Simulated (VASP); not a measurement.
All values below come from PBE GGA, VASP's PBE PAW potentials (set 64) (plane waves; VASP).

A VASP calculation is set up with these files.

**INCAR**
```
! general
SYSTEM =Si on Ti
PREC   =Normal
ENCUT  =350
LREAL  =Auto
LASPH  =.TRUE.
SYMPREC=1E-4

! electronic loop
EDIFF  =1E-5
NELM   =100
NELMIN =4
ALGO   =Normal
LMAXMIX=4

! smearing
ISMEAR =1
SIGMA  =0.1

! functional
GGA    =PE

! ions
IBRION =2
NSW    =120
ISIF   =2
EDIFFG =-0.03

! output
LWAVE  =.TRUE.
LCHARG =.FALSE.

! other
LDIPOL =.TRUE.
IDIPOL =3
DIPOL  =0.5 0.5 0.5
```

### POSCAR
```
Si on Ti
1.0
  7.6805940000   0.0000000000   0.0000000000
 -3.8402970000   6.6515890000   0.0000000000
  0.0000000000   0.0000000000  31.2750760000
Ti Si
28 24
direct
  0.2356214838   0.0436427282   0.2432049951
  0.2359611771   0.0378764317   0.3924683389
  0.1924175789   0.2354106106   0.3128833873
  0.1690102245   0.2457621289   0.4667982135
  0.3817597627   0.4786921750   0.2447092865
  0.3863780538   0.4527961734   0.3872794229
  0.3333330000   0.6666670000   0.3143063355
  0.3333330000   0.6666670000   0.4453664619
  0.5213078250   0.9030675877   0.2447092865
  0.5472038266   0.9335818804   0.3872794229
  0.4701835688   0.0967388805   0.3113057636
  0.4889761552   0.1118912462   0.4623379702
  0.6666670000   0.3333330000   0.2429113147
  0.6666670000   0.3333330000   0.3861622450
  0.6265553117   0.5298164312   0.3113057636
  0.6229150909   0.5110238448   0.4623379702
  0.8080212444   0.7643785162   0.2432049951
  0.8019152546   0.7640388229   0.3924683389
  0.7645893894   0.9570069683   0.3128833873
  0.7542378711   0.9232480956   0.4667982135
  0.9563572718   0.1919787556   0.2432049951
  0.9621235683   0.1980847454   0.3924683389
  0.9032611195   0.3734446883   0.3113057636
  0.8881087538   0.3770849091   0.4623379702
  0.0969324123   0.6182402373   0.2447092865
  0.0664181196   0.6136219462   0.3872794229
  0.0429930317   0.8075824211   0.3128833873
  0.0767519044   0.8309897755   0.4667982135
  0.6666670000   0.3333330000   0.5517036918
  0.3173309793   0.1519399138   0.5329278751
  0.5051238907   0.5011433184   0.6608085435
  0.6666670000   0.3333330000   0.6320317113
  0.3340847746   0.1664569588   0.7608695939
  0.5024031060   0.4992295767   0.7375829603
  0.6573285429   0.8344839864   0.5612610599
  0.3333330000   0.6666670000   0.5262142847
  0.4988566816   0.0039805723   0.6608085435
  0.6670839946   0.8367910377   0.6375956453
  0.3333330000   0.6666670000   0.7563328647
  0.5007704233   0.0031735294   0.7375829603
  0.1771564435   0.3426714571   0.5612610599
  0.8480600862   0.1653920654   0.5329278751
  0.9960194277   0.4948761093   0.6608085435
  0.1697080430   0.3329160054   0.6375956453
  0.8335430412   0.1676288157   0.7608695939
  0.9968264706   0.4975968940   0.7375829603
  0.1655160136   0.8228435565   0.5612610599
  0.8346079346   0.6826690207   0.5329278751
  0.0000000000   0.0000000000   0.6630609502
  0.1632089623   0.8302919570   0.6375956453
  0.8323711843   0.6659152254   0.7608695939
  0.0000000000   0.0000000000   0.7405009726
```

### KPOINTS
```
Automatic mesh
0
Gamma
4 4 1
0 0 0
```

POTCAR, in this order: Ti Si (PBE.64 set). Program: vasp_std.

The resulting files:

OSZICAR:
```
...
DAV:   2    -0.337420120845E+03   -0.26492E+01   -0.54698E+00  1904   0.557E+00    0.932E+00
DAV:   3    -0.334836755430E+03    0.25834E+01   -0.39852E+00  1904   0.624E+00    0.169E+00
DAV:   4    -0.334795790250E+03    0.40965E-01   -0.59921E-01  1624   0.161E+00    0.975E-01
DAV:   5    -0.334777673348E+03    0.18117E-01   -0.16908E-01  1552   0.101E+00    0.553E-01
DAV:   6    -0.334772787131E+03    0.48862E-02   -0.37645E-02  1488   0.548E-01    0.320E-01
DAV:   7    -0.334771614696E+03    0.11724E-02   -0.16874E-02  1472   0.332E-01    0.204E-01
DAV:   8    -0.334771714648E+03   -0.99951E-04   -0.88644E-03  1504   0.222E-01    0.223E-01
DAV:   9    -0.334771216881E+03    0.49777E-03   -0.62891E-03  1496   0.184E-01    0.116E-01
DAV:  10    -0.334771072519E+03    0.14436E-03   -0.23189E-03  1512   0.124E-01    0.951E-02
DAV:  11    -0.334770903240E+03    0.16928E-03   -0.10360E-03  1424   0.800E-02    0.219E-02
DAV:  12    -0.334770914852E+03   -0.11612E-04   -0.21588E-04  1400   0.345E-02    0.327E-02
DAV:  13    -0.334770901152E+03    0.13700E-04   -0.11299E-04  1304   0.247E-02    0.101E-02
DAV:  14    -0.334770903155E+03   -0.20024E-05   -0.15329E-05   824   0.127E-02
  15 F= -.33477090E+03 E0= -.33477174E+03  d E =-.171947E-01
       N       E                     dE             d eps       ncg     rms          rms(c)
DAV:   1    -0.334773856608E+03   -0.29555E-02   -0.69447E-01  1048   0.174E+00    0.337E-01
DAV:   2    -0.335840661532E+03   -0.10668E+01   -0.25375E+00  1912   0.338E+00    0.631E+00
DAV:   3    -0.334805652602E+03    0.10350E+01   -0.24201E+00  1912   0.359E+00    0.112E+00
DAV:   4    -0.334778734045E+03    0.26919E-01   -0.18388E-01  1656   0.975E-01    0.464E-01
DAV:   5    -0.334776460634E+03    0.22734E-02   -0.45279E-02  1528   0.622E-01    0.351E-01
DAV:   6    -0.334774455256E+03    0.20054E-02   -0.13344E-02  1512   0.349E-01    0.181E-01
DAV:   7    -0.334774039407E+03    0.41585E-03   -0.52487E-03  1496   0.187E-01    0.111E-01
DAV:   8    -0.334774049857E+03   -0.10450E-04   -0.22516E-03  1528   0.113E-01    0.114E-01
DAV:   9    -0.334773893969E+03    0.15589E-03   -0.18737E-03  1464   0.998E-02    0.528E-02
DAV:  10    -0.334773908799E+03   -0.14829E-04   -0.72479E-04  1440   0.688E-02    0.580E-02
DAV:  11    -0.334773844700E+03    0.64099E-04   -0.33821E-04  1400   0.467E-02    0.969E-03
DAV:  12    -0.334773848126E+03   -0.34261E-05   -0.45028E-05  1144   0.163E-02
  16 F= -.33477385E+03 E0= -.33477468E+03  d E =-.201397E-01
       N       E                     dE             d eps       ncg     rms          rms(c)
DAV:   1    -0.334783712003E+03   -0.98673E-02   -0.92522E-01  1048   0.203E+00    0.454E-01
DAV:   2    -0.335614625933E+03   -0.83091E+00   -0.19948E+00  1872   0.338E+00    0.588E+00
DAV:   3    -0.334906084262E+03    0.70854E+00   -0.30004E+00  1888   0.380E+00    0.181E+00
DAV:   4    -0.334793632678E+03    0.11245E+00   -0.45212E-01  1888   0.147E+00    0.712E-01
DAV:   5    -0.334783662482E+03    0.99702E-02   -0.66822E-02  1520   0.720E-01    0.277E-01
DAV:   6    -0.334783317639E+03    0.34484E-03   -0.96931E-03  1440   0.277E-01    0.190E-01
DAV:   7    -0.334783635937E+03   -0.31830E-03   -0.80301E-03  1568   0.251E-01    0.214E-01
DAV:   8    -0.334782923333E+03    0.71260E-03   -0.57360E-03  1560   0.191E-01    0.113E-01
DAV:   9    -0.334782816705E+03    0.10663E-03   -0.26864E-03  1512   0.122E-01    0.904E-02
DAV:  10    -0.334782707086E+03    0.10962E-03   -0.10339E-03  1440   0.756E-02    0.487E-02
DAV:  11    -0.334782666842E+03    0.40243E-04   -0.28567E-04  1424   0.391E-02    0.124E-02
DAV:  12    -0.334782667737E+03   -0.89450E-06   -0.38675E-05   992   0.163E-02
  17 F= -.33478267E+03 E0= -.33478352E+03  d E =-.881961E-02
       N       E                     dE             d eps       ncg     rms          rms(c)
DAV:   1    -0.334783820822E+03   -0.11540E-02   -0.18126E-01  1048   0.896E-01    0.201E-01
DAV:   2    -0.334936844025E+03   -0.15302E+00   -0.45201E-01  1872   0.147E+00    0.252E+00
DAV:   3    -0.334811816331E+03    0.12503E+00   -0.64281E-01  1888   0.167E+00    0.917E-01
DAV:   4    -0.334785811257E+03    0.26005E-01   -0.95976E-02  1872   0.659E-01    0.317E-01
DAV:   5    -0.334783811973E+03    0.19993E-02   -0.12991E-02  1528   0.313E-01    0.124E-01
DAV:   6    -0.334783705608E+03    0.10636E-03   -0.16223E-03  1456   0.113E-01    0.691E-02
DAV:   7    -0.334783858541E+03   -0.15293E-03   -0.15171E-03  1544   0.105E-01    0.107E-01
DAV:   8    -0.334783686353E+03    0.17219E-03   -0.13500E-03  1560   0.960E-02    0.523E-02
DAV:   9    -0.334783663718E+03    0.22636E-04   -0.58809E-04  1480   0.591E-02    0.434E-02
DAV:  10    -0.334783639595E+03    0.24122E-04   -0.21642E-04  1376   0.359E-02    0.205E-02
DAV:  11    -0.334783632642E+03    0.69536E-05   -0.52182E-05  1168   0.171E-02
  18 F= -.33478363E+03 E0= -.33478449E+03  d E =-.978452E-02
       N       E                     dE             d eps       ncg     rms          rms(c)
DAV:   1    -0.334790159441E+03   -0.65198E-02   -0.11691E+00  1048   0.227E+00    0.449E-01
DAV:   2    -0.335045846014E+03   -0.25569E+00   -0.77556E-01  1680   0.235E+00    0.340E+00
DAV:   3    -0.334983355434E+03    0.62491E-01   -0.15405E+00  1960   0.301E+00    0.207E+00
DAV:   4    -0.334804461775E+03    0.17889E+00   -0.68723E-01  1872   0.169E+00    0.766E-01
DAV:   5    -0.334789912599E+03    0.14549E-01   -0.69036E-02  1488   0.666E-01    0.248E-01
DAV:   6    -0.334789791363E+03    0.12124E-03   -0.95253E-03  1448   0.254E-01    0.173E-01
DAV:   7    -0.334790530587E+03   -0.73922E-03   -0.10794E-02  1520   0.259E-01    0.248E-01
DAV:   8    -0.334789865794E+03    0.66479E-03   -0.95527E-03  1576   0.241E-01    0.165E-01
DAV:   9    -0.334789349196E+03    0.51660E-03   -0.32766E-03  1504   0.151E-01    0.705E-02
DAV:  10    -0.334789330303E+03    0.18893E-04   -0.94980E-04  1504   0.772E-02    0.630E-02
DAV:  11    -0.334789259029E+03    0.71273E-04   -0.39359E-04  1384   0.466E-02    0.149E-02
DAV:  12    -0.334789259719E+03   -0.68910E-06   -0.59088E-05  1168   0.193E-02
  19 F= -.33478926E+03 E0= -.33479006E+03  d E =-.562708E-02
       N       E                     dE             d eps       ncg     rms          rms(c)
DAV:   1    -0.334789291756E+03   -0.32726E-04   -0.57332E-03  1088   0.159E-01    0.337E-02
DAV:   2    -0.334790697944E+03   -0.14062E-02   -0.48498E-03  1664   0.176E-01    0.247E-01
DAV:   3    -0.334790624130E+03    0.73814E-04   -0.12102E-02  1760   0.226E-01    0.205E-01
DAV:   4    -0.334789363792E+03    0.12603E-02   -0.47725E-03  1752   0.126E-01    0.559E-02
DAV:   5    -0.334789293460E+03    0.70332E-04   -0.36813E-04  1392   0.494E-02    0.200E-02
DAV:   6    -0.334789294494E+03   -0.10345E-05   -0.68715E-05  1224   0.223E-02
  20 F= -.33478929E+03 E0= -.33479012E+03  d E =-.566185E-02
       N       E                     dE             d eps       ncg     rms          rms(c)
DAV:   1    -0.334791378976E+03   -0.20855E-02   -0.23274E-01  1048   0.101E+00    0.150E-01
DAV:   2    -0.334855078831E+03   -0.63700E-01   -0.18894E-01  1856   0.882E-01    0.156E+00
DAV:   3    -0.334795551476E+03    0.59527E-01   -0.23298E-01  1864   0.971E-01    0.383E-01
DAV:   4    -0.334792616233E+03    0.29352E-02   -0.20976E-02  1832   0.332E-01    0.228E-01
DAV:   5    -0.334791649374E+03    0.96686E-03   -0.68896E-03  1576   0.245E-01    0.131E-01
DAV:   6    -0.334791516367E+03    0.13301E-03   -0.25412E-03  1624   0.130E-01    0.997E-02
DAV:   7    -0.334791374779E+03    0.14159E-03   -0.15667E-03  1536   0.104E-01    0.622E-02
DAV:   8    -0.334791348071E+03    0.26708E-04   -0.61449E-04  1448   0.651E-02    0.519E-02
DAV:   9    -0.334791314706E+03    0.33365E-04   -0.41363E-04  1400   0.474E-02    0.280E-02
DAV:  10    -0.334791304197E+03    0.10509E-04   -0.10702E-04  1240   0.253E-02    0.165E-02
DAV:  11    -0.334791299810E+03    0.43876E-05   -0.44985E-05  1128   0.162E-02
  21 F= -.33479130E+03 E0= -.33479191E+03  d E =-.200532E-02
```

### OUTCAR
```
------------------------ aborting loop because EDIFF is reached ----------------------------------------
  FORCE on cell =-STRESS in cart. coord.  units (eV):
  Direction    XX          YY          ZZ          XY          YZ          ZX
  --------------------------------------------------------------------------------------
  Total        2.5554869      2.5554865     -2.1167833     -0.0000009      0.0000000     -0.0000000
  in kB        2.5625105      2.5625101     -2.1226011     -0.0000009      0.0000000     -0.0000000
  external PRESSURE =       1.0008065 kB  Pullay stress =       0.0000000 kB
  volume of cell :     1597.79
      direct lattice vectors                 reciprocal lattice vectors
     7.680594000  0.000000000  0.000000000     0.130198263  0.075170008  0.000000000
    -3.840297000  6.651589000  0.000000000     0.000000000  0.150340016  0.000000000
     0.000000000  0.000000000 31.275076000     0.000000000  0.000000000  0.031974343
 POSITION                                       TOTAL-FORCE (eV/Angst)
 -----------------------------------------------------------------------------------
      1.60237      0.27659      7.58120         0.007268      0.003327      0.017337
      1.65656      0.23519     12.31398         0.011198      0.005700      0.010928
      0.58130      1.54394      9.84148         0.004666     -0.001103     -0.004583
      0.30682      1.68078     14.71526        -0.005564     -0.003468      0.003897
      1.05379      3.16842      7.73038         0.002708      0.007705     -0.000470
      1.22954      2.98576     12.16776        -0.000550     -0.001707     -0.002281
     -0.00000      4.43439      9.95974        -0.000000     -0.000000      0.002504
     -0.00000      4.43439     13.94786        -0.000000     -0.000000     -0.008225
      0.56947      5.97999      7.73038        -0.008027     -0.001508     -0.000470
      0.63978      6.22352     12.16776         0.001753      0.000378     -0.002281
      3.20442      0.62441      9.76092         0.004185      0.004075      0.014716
      3.33223      0.75168     14.44531         0.010183      0.006672      0.022550
      3.84030      2.21719      7.66652        -0.000000     -0.000000      0.004002
      3.84030      2.21719     12.07626        -0.000000     -0.000000     -0.007013
      2.77884      3.56428      9.76092         0.001437     -0.005662      0.014716
      2.82516      3.38995     14.44531         0.000686     -0.012155      0.022550
      3.27864      5.12560      7.58120        -0.000753     -0.007958      0.017337
      3.21570      5.09937     12.31398        -0.000662     -0.012547      0.010928
      2.21256      6.38304      9.84148        -0.001378      0.004592     -0.004583
      2.23129      6.07691     14.71526         0.005786     -0.003085      0.003897
      6.63988      1.24940      7.58120        -0.006515      0.004631      0.017337
      6.64863      1.31702     12.31398        -0.010535      0.006847      0.010928
      5.53763      2.46290      9.76092        -0.005622      0.001587      0.014716
      5.36351      2.50996     14.44531        -0.010870      0.005483      0.022550
     -1.62326      4.15477      7.73038         0.005319     -0.006198     -0.000470
     -1.86932      4.09390     12.16776        -0.001204      0.001330     -0.002281
     -2.79385      5.37620      9.84148        -0.003288     -0.003489     -0.004583
     -2.53811      5.54549     14.71526        -0.000221      0.006553      0.003897
      3.84030      2.21719     17.12891        -0.000000     -0.000000     -0.002995
      1.89750      0.91771     16.65178        -0.010310      0.012006      0.004718
      1.98061      3.33296     20.61186        -0.005868     -0.005017     -0.019056
      3.84030      2.21719     19.64870        -0.000000     -0.000000      0.013578
      1.89819      1.10983     23.84868         0.006179     -0.008879     -0.015982
      2.01080      3.28744     23.02027         0.004824      0.003724     -0.019703
      1.78987      5.65107     17.55351         0.005346     -0.006596     -0.005279
     -0.00000      4.43439     16.46587         0.000000     -0.000000      0.000745
      3.80386      0.04877     20.61186         0.007279     -0.002573     -0.019056
      1.89238      5.57794     19.91154         0.005832      0.007185     -0.016877
     -0.00000      4.43439     23.10974        -0.000000     -0.000000      0.029340
      3.82819      0.09769     23.02027        -0.005637      0.002316     -0.019703
      0.15875      2.27598     17.55351        -0.008385     -0.001332     -0.005279
      5.93708      1.18443     16.65178        -0.005242     -0.014931      0.004718
      5.73642      3.26985     20.61186        -0.001411      0.007591     -0.019056
      0.04416      2.22377     19.91154         0.003307     -0.008644     -0.016877
      5.77035      1.08897     23.84868         0.004600      0.009791     -0.015982
      5.68190      3.26646     23.02027         0.000813     -0.006040     -0.019703
     -1.94860      5.37612     17.55351         0.003039      0.007928     -0.005279
      3.68630      4.54945     16.65178         0.015552      0.002926      0.004718
      7.68059      0.00000     20.67870        -0.000000     -0.000000      0.002341
     -1.93653      5.50146     19.91154        -0.009139      0.001458     -0.016877
      3.85234      4.45279     23.84868        -0.010779     -0.000911     -0.015982
      7.68059      0.00000     23.07681        -0.000000     -0.000000     -0.004024
 -----------------------------------------------------------------------------------
    total drift:                               -0.000397      0.000224     -0.010182
  FREE ENERGIE OF THE ION-ELECTRON SYSTEM (eV)
  ---------------------------------------------------
  free  energy   TOTEN  =      -334.7912998097 eV

  energy  without entropy=     -334.7931339352  energy(sigma->0) =     -334.79191118

 reached required accuracy - stopping structural energy minimisation
```
(Selected blocks of OUTCAR.)

File CONTCAR:
```
Si on Ti
   1.00000000000000
     7.6805940000000001    0.0000000000000000    0.0000000000000000
    -3.8402970000000001    6.6515890000000004    0.0000000000000000
     0.0000000000000000    0.0000000000000000   31.2750759999999985
  Ti              Si
    28    24
Direct
     0.2294164966363474    0.0415819448584310    0.2424039536336698
     0.2333602372076920    0.0353591498164450    0.3937314173473164
     0.1917420484217965    0.2321159979615941    0.3146748906931854
     0.1662911919721390    0.2526885796544028    0.4705107310398979
     0.3753716911424563    0.4763404353338332    0.2471736602331797
     0.3845234714298908    0.4488791764781016    0.3890559841836104
     0.3333330000000032    0.6666669999999968    0.3184560475894612
     0.3333330000000032    0.6666669999999968    0.4459737038161619
     0.5236595646661667    0.8990312558086230    0.2471736602331797
     0.5511208235218983    0.9356442949517890    0.3890559841836104
     0.4641464695546109    0.0938739511408778    0.3120991506418660
     0.4903542289387572    0.1130075274767976    0.4618791624023231
     0.6666669999999968    0.3333330000000032    0.2451320335867392
     0.6666669999999968    0.3333330000000032    0.3861305367714714
     0.6297274815862739    0.5358535304453889    0.3120991506418660
     0.6226532984380386    0.5096457710612428    0.4618791624023231
     0.8121654482220910    0.7705835033636527    0.2424039536336698
     0.8019989126087529    0.7666397627923079    0.3937314173473164
     0.7678840020384058    0.9596260504602021    0.3146748906931854
     0.7473114203455972    0.9136026123177362    0.4705107310398979
     0.9584180551415690    0.1878345517779093    0.2424039536336698
     0.9646408501835553    0.1980010873912471    0.3937314173473164
     0.9061260488591222    0.3702725184137260    0.3120991506418660
     0.8869924725232023    0.3773467015619615    0.4618791624023231
     0.1009687441913771    0.6246283088575437    0.2471736602331797
     0.0643557050482109    0.6154765285701089    0.3890559841836104
     0.0403739495397977    0.8082579515782037    0.3146748906931854
     0.0863973876822639    0.8337088080278611    0.4705107310398979
     0.6666669999999968    0.3333330000000032    0.5476857558998489
     0.3160356829406545    0.1379692053896516    0.5324295771826827
     0.5084104170316414    0.5010775985256509    0.6590505492859418
     0.6666669999999968    0.3333330000000032    0.6282541519363231
     0.3305671934545615    0.1668521426727394    0.7625458237125518
     0.5089200190026243    0.4942336641611641    0.7360578873978829
     0.6578285148070194    0.8495817814273133    0.5612619898592254
     0.3333330000000032    0.6666669999999968    0.5264854817681003
     0.4989224014743490    0.0073328185059903    0.6590505492859418
     0.6656784786023194    0.8385874894645581    0.6366584413453917
     0.3333330000000032    0.6666669999999968    0.7389187561379865
     0.5057663358388355    0.0146863549414617    0.7360578873978829
     0.1917542666202915    0.3421714851929807    0.5612619898592254
     0.8620307946103485    0.1780674774509987    0.5324295771826827
     0.9926671814940096    0.4915895829683586    0.6590505492859418
     0.1729100107622340    0.3343215213976803    0.6366584413453917
     0.8331478573272606    0.1637160506818177    0.7625458237125518
     0.9853136450585384    0.4910799809973757    0.7360578873978829
     0.1504182185726867    0.8082457333797087    0.5612619898592254
     0.8219325225490014    0.6839643170593456    0.5324295771826827
     1.0000000000000000    0.0000000000000000    0.6611879794473755
     0.1614125105354422    0.8270899892377659    0.6366584413453917
     0.8362839493181822    0.6694328065454387    0.7625458237125518
     1.0000000000000000    0.0000000000000000    0.7378658965703336
```

The cell is a stack of two materials on one in-plane lattice.
